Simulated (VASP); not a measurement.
**LaMg2: accuracy against cost in the smearing and speed settings**

A convergence test on LaMg2: the smearing and speed settings. The series runs use r2SCAN. The smearing tried: ISMEAR = 0, SIGMA = 0.01; ISMEAR = 0, SIGMA = 0.05; ISMEAR = 0, SIGMA = 0.1; ISMEAR = 0, SIGMA = 0.2; ISMEAR = 0, SIGMA = 0.5; ISMEAR = 1, SIGMA = 0.01; ISMEAR = 1, SIGMA = 0.05; ISMEAR = 1, SIGMA = 0.1; ISMEAR = 1, SIGMA = 0.2; ISMEAR = 1, SIGMA = 0.5; ISMEAR = -5. The speed settings tried: KPAR = 1, NCORE = 1; KPAR = 1, NCORE = 2; KPAR = 1, NCORE = 8; KPAR = 2, NCORE = 1; KPAR = 2, NCORE = 4; KPAR = 8, NCORE = 1; LREAL = Auto; NSIM = 1; NSIM = 8; ALGO = Fast; ISYM = 0; PREC = Normal; LPLANE = .FALSE.. The start is a cell from a database of measured crystal structures.

Main program and level: VASP 6.6.1; r2SCAN; plane waves and PAW (La, Mg).

## Step 1: The structure

Symmetry: Fd-3m, No. 227, cubic system. The conventional cell has a = 8.810 Å, b = 8.810 Å, c = 8.810 Å, α = 90.00°, β = 90.00°, γ = 90.00°. La has 12 Mg at 3.65 Å and 4 La at 3.81 Å nearest. Nearest to Mg lie 6 Mg at 3.11 Å and 6 La at 3.65 Å. Farther neighbours are not listed.

Structure file:

```xyz
6
Lattice="0.0000 4.4050 4.4050 4.4050 0.0000 4.4050 4.4050 4.4050 0.0000" Properties=species:S:1:pos:R:3 pbc="T T T"
La    6.6075    6.6075    6.6075
La    4.4050    4.4050    4.4050
Mg    1.1013    1.1013    1.1013
Mg    1.1013    3.3038    3.3038
Mg    3.3037    3.3037    1.1013
Mg    3.3038    1.1013    3.3037
```

## Step 2: Smearing: ISMEAR = 0, SIGMA = 0.01

Smearing steadies the sum over the Fermi surface at the price of an entropy term. r2SCAN adds the kinetic-energy density, costs more than a GGA and is run with LASPH.

File INCAR:

```
SYSTEM = LaMg2
PREC = Accurate
ENCUT = 400
EDIFF = 1E-06
NELM = 100
ISMEAR = 0
SIGMA = 0.01
LREAL = .FALSE.
ALGO = Normal
METAGGA = R2SCAN
LASPH = .TRUE.
NBANDS = 21
LORBIT = 11
LWAVE = .FALSE.
LCHARG = .FALSE.
KPAR = 8
ISIF = 2
```

File POSCAR:

```
LaMg2
1.0
    0.0000000000      4.4050000000      4.4050000000
    4.4050000000      0.0000000000      4.4050000000
    4.4050000000      4.4050000000      0.0000000000
La Mg
2 4
Direct
    0.7500000000      0.7500000000      0.7500000000
    0.5000000000      0.5000000000      0.5000000000
    0.1250000000      0.1250000000      0.1250000000
    0.6250000000      0.1250000000      0.1250000000
    0.1250000000      0.1250000000      0.6250000000
    0.1250000000      0.6250000000      0.1250000000
```

File KPOINTS:

```
Automatic mesh
0
Gamma
5 5 5
0 0 0
```

PAW data sets: La and Mg (PBE family, release 64).

Launch:

```bash
> mpirun -np 8 vasp_std
```

Log:

```text
[banner, memory and clock lines left out]
running    8 mpi-ranks, on    1 nodes
 distrk:  each k-point on    1 cores,    8 groups
 distr:  one band on    1 cores,    1 groups

 POSCAR found type information on POSCAR LaMg
 POSCAR found :  2 types and       6 ions
|                                                                             |
|           W    W    AA    RRRRR   N    N  II  N    N   GGGG   !!!           |
|           W    W   A  A   R    R  NN   N  II  NN   N  G    G  !!!           |
|           W    W  A    A  R    R  N N  N  II  N N  N  G       !!!           |
|           W WW W  AAAAAA  RRRRR   N  N N  II  N  N N  G  GGG   !            |
|           WW  WW  A    A  R   R   N   NN  II  N   NN  G    G                |
|           W    W  A    A  R    R  N    N  II  N    N   GGGG   !!!           |
|                                                                             |
|     For optimal performance we recommend to set                             |
|       NCORE = 2 up to number-of-cores-per-socket                            |
|     NCORE specifies how many cores store one orbital (NPAR=cpu/NCORE).      |
|     This setting can greatly improve the performance of VASP for DFT.       |
|     The default, NCORE=1 might be grossly inefficient on modern             |
|     multi-core architectures or massively parallel machines. Do your        |
|     Unfortunately you need to use the default for GW and RPA                |
|     calculations (for HF NCORE is supported but not extensively tested      |
|     yet).                                                                   |
|                                                                             |

|                                                                             |
|               ----> ADVICE to this user running VASP <----                  |
|                                                                             |
|     You enforced a specific xc type in the INCAR file but a different       |
|     [... a line on the potential file left out ...]
|     I HOPE YOU KNOW WHAT YOU ARE DOING!                                     |
|                                                                             |

 LDA part: xc-table for (None), standard interpolation
 POSCAR, INCAR and KPOINTS ok, starting setup
 FFT: planning ... GRIDC
 FFT: planning ... GRID_SOFT
 FFT: planning ... GRID
 WAVECAR not read
 entering main loop
       N       E                     dE             d eps       ncg     rms          rms(c)
DAV:   1     0.232840831636E+03    0.23284E+03   -0.93206E+03   420   0.133E+03
DAV:   2    -0.259593450377E+02   -0.25880E+03   -0.25435E+03   700   0.301E+02
DAV:   3    -0.797885281791E+02   -0.53829E+02   -0.53123E+02   682   0.163E+02
DAV:   4    -0.837628681754E+02   -0.39743E+01   -0.38580E+01   840   0.431E+01
DAV:   5    -0.842294521597E+02   -0.46658E+00   -0.44255E+00   712   0.130E+01    0.433E+00
DAV:   6    -0.769256912856E+02    0.73038E+01   -0.77958E+00   768   0.122E+01    0.237E+00
DAV:   7    -0.770134239728E+02   -0.87733E-01   -0.88086E-01   832   0.561E+00    0.196E+00
DAV:   8    -0.770829995584E+02   -0.69576E-01   -0.10890E+00   760   0.649E+00    0.119E+00
DAV:   9    -0.770377005458E+02    0.45299E-01   -0.17973E-01   784   0.298E+00    0.442E-01
DAV:  10    -0.770301490684E+02    0.75515E-02   -0.89221E-02   704   0.157E+00    0.779E-02
DAV:  11    -0.770303572475E+02   -0.20818E-03   -0.37378E-03   736   0.475E-01    0.355E-02
DAV:  12    -0.770302857319E+02    0.71516E-04   -0.79492E-04   760   0.165E-01    0.129E-02
DAV:  13    -0.770302960428E+02   -0.10311E-04   -0.31008E-05   736   0.418E-02    0.901E-03
DAV:  14    -0.770302900382E+02    0.60046E-05   -0.32144E-05   696   0.288E-02    0.186E-03
DAV:  15    -0.770302891040E+02    0.93417E-06   -0.17113E-06   440   0.119E-02
   1 F= -.77030289E+02 E0= -.77030024E+02  d E =-.529762E-03
```

Run time: 60 s. Hardware: 8 MPI ranks of Intel Xeon Platinum 8488C (Sapphire Rapids), shared host; peak memory 2.4 GiB; 7.8 min of CPU time.

Lines that name or quote the potential files are left out of all logs, and their timing lines are given in words.

Parts of OUTCAR (step 2):

```text
ion  position               nearest neighbor table
   1  0.750  0.750  0.750-   4 3.65   5 3.65   6 3.65   3 3.65   4 3.65   6 3.65   3 3.65   4 3.65
                             5 3.65   3 3.65   5 3.65   6 3.65
   2  0.500  0.500  0.500-   3 3.65   4 3.65   5 3.65   6 3.65   4 3.65   5 3.65   3 3.65   4 3.65
                             6 3.65   5 3.65   6 3.65   3 3.65
   3  0.125  0.125  0.125-   4 3.11   5 3.11   6 3.11   5 3.11   6 3.11   4 3.11   2 3.65   1 3.65
                             2 3.65   1 3.65   2 3.65   1 3.65
   4  0.625  0.125  0.125-   3 3.11   5 3.11   6 3.11   3 3.11   5 3.11   6 3.11   1 3.65   2 3.65
                             1 3.65   2 3.65   1 3.65   2 3.65
   5  0.125  0.125  0.625-   3 3.11   3 3.11   4 3.11   6 3.11   6 3.11   4 3.11   1 3.65   2 3.65
                             2 3.65   1 3.65   2 3.65   1 3.65
   6  0.125  0.625  0.125-   3 3.11   5 3.11   3 3.11   4 3.11   5 3.11   4 3.11   1 3.65   2 3.65
                             2 3.65   1 3.65   2 3.65   1 3.65

  LATTYP: Found a face centered cubic cell.
 ALAT       =     8.8100000000

 Subroutine GETGRP returns: Found 48 space group operations
 (whereof 24 operations were pure point group operations)

The static configuration has the point symmetry T_d .
 The point group associated with its full space group is O_h .

 Found     10 irreducible k-points:

   k-points           NKPTS =     10   k-points in BZ     NKDIM =     10   number of bands    NBANDS=     21

   dimension x,y,z NGX =    42 NGY =   42 NGZ =   42
   dimension x,y,z NGXF=    84 NGYF=   84 NGZF=   84

   ENCUT  =  400.0 eV  29.40 Ry    5.42 a.u.  10.16 10.16 10.16*2*pi/ulx,y,z

   NELECT =      30.0000    total number of electrons

 k-points in reciprocal lattice and weights: Automatic mesh
   0.00000000  0.00000000  0.00000000       0.008
   0.20000000  0.00000000  0.00000000       0.064
   0.40000000  0.00000000  0.00000000       0.064
   0.20000000  0.20000000  0.00000000       0.048
   0.40000000  0.20000000  0.00000000       0.192
  -0.40000000  0.20000000  0.00000000       0.192
  -0.20000000  0.20000000  0.00000000       0.096
   0.40000000  0.40000000  0.00000000       0.048
  -0.40000000  0.40000000  0.00000000       0.096
  -0.40000000  0.40000000  0.20000000       0.192

 average (electrostatic) potential at core
       1-105.7792       2-105.7792       3 -39.8521       4 -39.8521       5 -39.8521
       6 -39.8521

 E-fermi :   4.6897

 k-point     1 :       0.0000    0.0000    0.0000
  band No.  band energies     occupation
    ...
     14       3.8393      2.00000
     15       3.8393      2.00000
     16       3.9818      2.00000
     17       3.9818      2.00000
     18       3.9818      2.00000
     19       6.1588      0.00000
     20       6.4978      0.00000
     21       6.4978      0.00000

 k-point     2 :       0.2000    0.0000    0.0000
  band No.  band energies     occupation
    ...
     13       3.5765      2.00000
     14       4.0489      2.00000
     15       4.0489      2.00000
     16       4.5548      2.00000
     17       4.5548      2.00000
     18       5.1162      0.00000
     19       6.3383      0.00000
     20       6.3813      0.00000
     21       6.3877      0.00000

 k-point     3 :       0.4000    0.0000    0.0000
  band No.  band energies     occupation
    ...
     11       2.8328      2.00000
     12       2.8328      2.00000
     13       3.5566      2.00000
     14       4.2752      2.00000
     15       4.2752      2.00000
     16       5.0875      0.00000
     17       5.2315      0.00000
     18       5.2315      0.00000
     19       6.2476      0.00000
     20       6.2476      0.00000
    ...

  Total       -0.4271640     -0.4271640     -0.4271640      0.0000000     -0.0000000      0.0000000
  in kB       -4.0034783     -4.0034783     -4.0034783      0.0000000     -0.0000000      0.0000000
  external PRESSURE =      -4.0034783 kB  Pullay stress =       0.0000000 kB

  energy-cutoff  :      400.00
  volume of cell :      170.95
      direct lattice vectors                 reciprocal lattice vectors
     0.000000000  4.405000000  4.405000000    -0.113507378  0.113507378  0.113507378
     4.405000000  0.000000000  4.405000000     0.113507378 -0.113507378  0.113507378
     4.405000000  4.405000000  0.000000000     0.113507378  0.113507378 -0.113507378

 POSITION                                       TOTAL-FORCE (eV/Angst)
 -----------------------------------------------------------------------------------
      6.60750      6.60750      6.60750        -0.000000      0.000000     -0.000000
      4.40500      4.40500      4.40500         0.000000      0.000000      0.000000
      1.10125      1.10125      1.10125        -0.000000     -0.000000     -0.000000
      1.10125      3.30375      3.30375        -0.000000     -0.000000     -0.000000
      3.30375      3.30375      1.10125        -0.000000     -0.000000     -0.000000
      3.30375      1.10125      3.30375        -0.000000     -0.000000     -0.000000
 -----------------------------------------------------------------------------------
    total drift:                               -0.000000     -0.000000     -0.000000

  FREE ENERGIE OF THE ION-ELECTRON SYSTEM (eV)
  ---------------------------------------------------
  free  energy   TOTEN  =       -77.0302891040 eV

  energy  without entropy=      -77.0297593418  energy(sigma->0) =      -77.03002422

 total charge
# of ion       s       p       d       f       tot
--------------------------------------------------
    1        2.013   5.625   0.747   0.069   8.453
    2        2.013   5.625   0.747   0.069   8.453
    3        0.207   0.138   0.008   0.000   0.353
    4        0.207   0.138   0.008   0.000   0.353
    5        0.207   0.138   0.008   0.000   0.353
    6        0.207   0.138   0.008   0.000   0.353
--------------------------------------------------
tot          4.853  11.802   1.527   0.138  18.320

[... 3 further parts left out ...]
```

The k-mesh is coarse for a metal. The PAW data sets were made with PBE, which is usual practice but a small mismatch for other functionals.

Numbers from this step:

```
SCF cycles              : 15
electrons               : 30
bands                   : 21
irreducible k-points    : 10
symmetry operations     : 48
free energy (TOTEN)     : -77.0303 eV
energy at zero smearing : -77.0300 eV
Fermi energy            : 4.690 eV
pressure                : -0.4003 GPa
metallic                : yes
```

The series starts at -12.8383 eV an atom and -0.40 GPa, after 15 cycles in 60 s. The entropy term T·S comes to 0.09 meV an atom in size.

## Step 3: Smearing: ISMEAR = 0, SIGMA = 0.05

Edit INCAR of step 2 so:

```diff
@@ -6,3 +6,3 @@
 ISMEAR = 0
-SIGMA = 0.01
+SIGMA = 0.05
 LREAL = .FALSE.
```

POSCAR is that of step 2.

KPOINTS is that of step 2.

Launch:

```bash
> mpirun -np 8 vasp_std
```

Log:

```text
[banner, memory and clock lines left out]
running    8 mpi-ranks, on    1 nodes
[...]
[... a notice as in an earlier step ...]

 [... a notice as in an earlier step ...]

 LDA part: xc-table for (None), standard interpolation
 POSCAR, INCAR and KPOINTS ok, starting setup
[...]
entering main loop
       N       E                     dE             d eps       ncg     rms          rms(c)
DAV:   1     0.232829914517E+03    0.23283E+03   -0.93206E+03   420   0.133E+03
DAV:   2    -0.259697539467E+02   -0.25880E+03   -0.25428E+03   700   0.301E+02
DAV:   3    -0.797894399365E+02   -0.53820E+02   -0.53088E+02   682   0.164E+02
DAV:   4    -0.837674911903E+02   -0.39781E+01   -0.38572E+01   840   0.431E+01
[...]
DAV:  13    -0.770324169729E+02   -0.10451E-04   -0.30884E-05   736   0.420E-02    0.898E-03
DAV:  14    -0.770324109930E+02    0.59799E-05   -0.32115E-05   696   0.288E-02    0.187E-03
DAV:  15    -0.770324100497E+02    0.94334E-06   -0.17154E-06   440   0.119E-02
   1 F= -.77032410E+02 E0= -.77031073E+02  d E =-.267470E-02
```

Elapsed: 63 s, on 8 MPI ranks; peak memory 2.4 GiB.

OUTCAR, selected parts (step 3):

```text
  Total       -0.4271688     -0.4271688     -0.4271688      0.0000000      0.0000000      0.0000000
  in kB       -4.0035233     -4.0035233     -4.0035233      0.0000000      0.0000000      0.0000000
  external PRESSURE =      -4.0035233 kB  Pullay stress =       0.0000000 kB

 POSITION                                       TOTAL-FORCE (eV/Angst)
 -----------------------------------------------------------------------------------
      6.60750      6.60750      6.60750         0.000000      0.000000      0.000000
      4.40500      4.40500      4.40500        -0.000000     -0.000000     -0.000000
      1.10125      1.10125      1.10125        -0.000000     -0.000000      0.000000
      1.10125      3.30375      3.30375        -0.000000      0.000000      0.000000
      3.30375      3.30375      1.10125        -0.000000      0.000000      0.000000
      3.30375      1.10125      3.30375        -0.000000     -0.000000      0.000000
 -----------------------------------------------------------------------------------
    total drift:                               -0.000000     -0.000000     -0.000000

  FREE ENERGIE OF THE ION-ELECTRON SYSTEM (eV)
  ---------------------------------------------------
  free  energy   TOTEN  =       -77.0324100497 eV

  energy  without entropy=      -77.0297353469  energy(sigma->0) =      -77.03107270

[... 2 parts as in an earlier step ...]

[... 1 further part left out ...]
[key lines of the parts left out:]
E-fermi :   4.6837
```

Against the run before the energy at zero width moves by -0.17 meV an atom while the pressure stays within 0.01 GPa, after 15 cycles in 63 s. The entropy term T·S comes to 0.45 meV an atom in size.

## Step 4: Smearing: ISMEAR = 0, SIGMA = 0.1

Edit INCAR of step 3 so:

```diff
@@ -6,3 +6,3 @@
 ISMEAR = 0
-SIGMA = 0.05
+SIGMA = 0.1
 LREAL = .FALSE.
```

POSCAR is that of step 3.

KPOINTS is that of step 3.

Launch:

```bash
> mpirun -np 8 vasp_std
```

Log:

```text
[... set-up lines as in an earlier step ...]
 entering main loop
       N       E                     dE             d eps       ncg     rms          rms(c)
DAV:   1     0.232802058703E+03    0.23280E+03   -0.93206E+03   420   0.133E+03
DAV:   2    -0.259861332826E+02   -0.25879E+03   -0.25423E+03   700   0.301E+02
DAV:   3    -0.797948364033E+02   -0.53809E+02   -0.53042E+02   682   0.164E+02
DAV:   4    -0.837793929603E+02   -0.39846E+01   -0.38491E+01   840   0.431E+01
[...]
DAV:  13    -0.770361199895E+02   -0.10522E-04   -0.28787E-05   736   0.395E-02    0.895E-03
DAV:  14    -0.770361139062E+02    0.60833E-05   -0.31125E-05   688   0.282E-02    0.180E-03
DAV:  15    -0.770361130190E+02    0.88722E-06   -0.17570E-06   432   0.118E-02
   1 F= -.77036113E+02 E0= -.77030401E+02  d E =-.114239E-01
```

It took 58 s on 8 MPI ranks; peak memory 2.5 GiB; 7.5 min of CPU time.

Parts of OUTCAR (step 4):

```text
  Total       -0.4255370     -0.4255370     -0.4255370     -0.0000000      0.0000000      0.0000000
  in kB       -3.9882296     -3.9882296     -3.9882296     -0.0000000      0.0000000      0.0000000
  external PRESSURE =      -3.9882296 kB  Pullay stress =       0.0000000 kB

 POSITION                                       TOTAL-FORCE (eV/Angst)
 -----------------------------------------------------------------------------------
      6.60750      6.60750      6.60750        -0.000000      0.000000     -0.000000
      4.40500      4.40500      4.40500         0.000000     -0.000000      0.000000
      1.10125      1.10125      1.10125        -0.000000      0.000000      0.000000
      1.10125      3.30375      3.30375         0.000000      0.000000      0.000000
      3.30375      3.30375      1.10125        -0.000000      0.000000      0.000000
      3.30375      1.10125      3.30375         0.000000      0.000000      0.000000
 -----------------------------------------------------------------------------------
    total drift:                               -0.000000     -0.000000     -0.000000

  FREE ENERGIE OF THE ION-ELECTRON SYSTEM (eV)
  ---------------------------------------------------
  free  energy   TOTEN  =       -77.0361130190 eV

  energy  without entropy=      -77.0246890798  energy(sigma->0) =      -77.03040105

[... 2 parts as in an earlier step ...]

[... 1 further part left out ...]
[key lines of the parts left out:]
E-fermi :   4.6790
```

Against the run before the energy at zero width moves by +0.11 meV an atom while the pressure stays within 0.01 GPa, after 15 cycles in 58 s. The entropy term T·S comes to 1.90 meV an atom in size.

## Step 5: Smearing: ISMEAR = 0, SIGMA = 0.2

Edit INCAR of step 4 so:

```diff
@@ -6,3 +6,3 @@
 ISMEAR = 0
-SIGMA = 0.1
+SIGMA = 0.2
 LREAL = .FALSE.
```

POSCAR is that of step 4.

KPOINTS is that of step 4.

Launch:

```bash
> mpirun -np 8 vasp_std
```

Log:

```text
[... set-up lines as in an earlier step ...]
 entering main loop
       N       E                     dE             d eps       ncg     rms          rms(c)
DAV:   1     0.232703538435E+03    0.23270E+03   -0.93206E+03   420   0.133E+03
DAV:   2    -0.260435342198E+02   -0.25875E+03   -0.25414E+03   700   0.301E+02
DAV:   3    -0.798183883945E+02   -0.53775E+02   -0.52883E+02   682   0.164E+02
DAV:   4    -0.838212439226E+02   -0.40029E+01   -0.38453E+01   840   0.431E+01
[...]
DAV:  14    -0.770610469071E+02    0.15260E-04   -0.96681E-05   816   0.517E-02    0.546E-03
DAV:  15    -0.770610487005E+02   -0.17934E-05   -0.10805E-05   640   0.197E-02    0.254E-03
DAV:  16    -0.770610488228E+02   -0.12234E-06   -0.46332E-07   360   0.129E-02
   1 F= -.77061049E+02 E0= -.77021178E+02  d E =-.797409E-01
```

The job ended after 59 s (8 MPI ranks; peak memory 2.5 GiB; 7.7 min of CPU time).

From OUTCAR (step 5):

```text
  Total       -0.3927707     -0.3927707     -0.3927707      0.0000000      0.0000000      0.0000000
  in kB       -3.6811361     -3.6811361     -3.6811361      0.0000000      0.0000000      0.0000000
  external PRESSURE =      -3.6811361 kB  Pullay stress =       0.0000000 kB

 POSITION                                       TOTAL-FORCE (eV/Angst)
 -----------------------------------------------------------------------------------
      6.60750      6.60750      6.60750         0.000000      0.000000     -0.000000
      4.40500      4.40500      4.40500        -0.000000     -0.000000      0.000000
      1.10125      1.10125      1.10125        -0.000000      0.000000      0.000000
      1.10125      3.30375      3.30375        -0.000000      0.000000      0.000000
      3.30375      3.30375      1.10125        -0.000000      0.000000      0.000000
      3.30375      1.10125      3.30375        -0.000000      0.000000      0.000000
 -----------------------------------------------------------------------------------
    total drift:                               -0.000000     -0.000000     -0.000000

  FREE ENERGIE OF THE ION-ELECTRON SYSTEM (eV)
  ---------------------------------------------------
  free  energy   TOTEN  =       -77.0610488228 eV

  energy  without entropy=      -76.9813079294  energy(sigma->0) =      -77.02117838

[... 2 parts as in an earlier step ...]

[... 1 further part left out ...]
[key lines of the parts left out:]
E-fermi :   4.6709
```

Against the run before the energy at zero width moves by +1.54 meV an atom and the pressure by +0.03 GPa, after 16 cycles in 59 s. The entropy term T·S comes to 13.29 meV an atom in size.

[end of part 1 of 5]

[Lines on the potential files, build, host, timing and source positions are cut from VASP's logs without a mark.]

[Logs are printed without paths, hosts, clocks, repeated set-up lines and the standing remarks that a program may print on its own settings, such as how far it seeks lower states.]

[Hosts, paths, dates, database ids (printed as entryN), source tags and the programs' standing remarks are cut or masked in the printed files.]

[A measured line is paired with the nearest computed mode of its activity, which favours agreement.]

[In band tables of VASP the shares of atoms and orbitals are scaled to a sum of 1 inside the atoms' spheres.]
